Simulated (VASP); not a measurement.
Consider the following.

```
Mg2Ge
1.0
    0.00000     3.17727     3.17727
    3.17727     0.00000     3.17727
    3.17727     3.17727     0.00000
Mg Ge
2 1
Direct
  0.25000   0.25000   0.25000
  0.75000   0.75000   0.75000
  0.00000   0.00000   0.00000
```

The numbers are results of r2SCAN meta-GGA, VASP's PBE PAW potentials (set 64) (plane waves; VASP), not measurements. Run with 400 eV cut-off, 7×7×7 Γ-centred mesh, tetrahedra with Blöchl corrections, potentials Mg Ge_d.

Task: Estimate the energy per atom (σ→0), band gap (over mesh and band path) with the smallest direct gap where there is one.

Result: 
band gap (over mesh and band path): 0.43 eV
smallest direct gap (over mesh and band path): 1.69 eV
energy per atom (σ→0): -7740 meV/atom

The absolute energy has meaning only against runs of the same code, potentials and settings.

The compound is Mg2Ge in the antifluorite structure. It was relaxed first.
